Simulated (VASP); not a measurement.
A cell of ZrS₂ (1T layered) near equilibrium:

```xyz
3
Lattice="1.8432 -3.1924 0.0000 1.8432 3.1924 0.0000 0.0000 0.0000 6.3408" Properties=species:S:1:pos:R:3 pbc="T T T"
Zr     3.6863     0.0000     0.0000
S      1.8432     1.0642     1.4481
S      1.8432    -1.0642     4.8927
```

All values below come from PBE GGA, VASP's PBE PAW potentials (set 64) (plane waves; VASP 6.6.1).

Without a dispersion term in the relaxation, distances and binding between the weakly bound layers, chains or molecules are unreliable, and so is what depends on them.

```
run               ΔE (meV/atom)   σxx    σyy   σzz  largest shear component, with its sign (GPa)  largest force (eV/Å)  gap (eV)
----------------  -------------  ----  -----  ----  --------------------------------------------  --------------------  --------
as it is                    0.0  0.02   0.02  0.15                                          0.00                 0.017      1.10
after one change            3.6  0.58  -0.41  0.28                                          1.51                 0.282      1.07
```
Stress is in GPa, positive when the cell is compressed; gaps are those on the k-mesh, and 0.00 means metallic.

Task: What was changed between the two runs?
A. atom 3 (S) moved by 0.150 Å along y
B. atom 3 (S) moved by -0.100 Å along y
C. atom 3 (S) moved by 0.075 Å along y
D. uniaxial strain of +1.0 % along z

Result: C, atom 3 (S) moved by 0.075 Å along y

The compound is ZrS2 in the 1T layered structure.
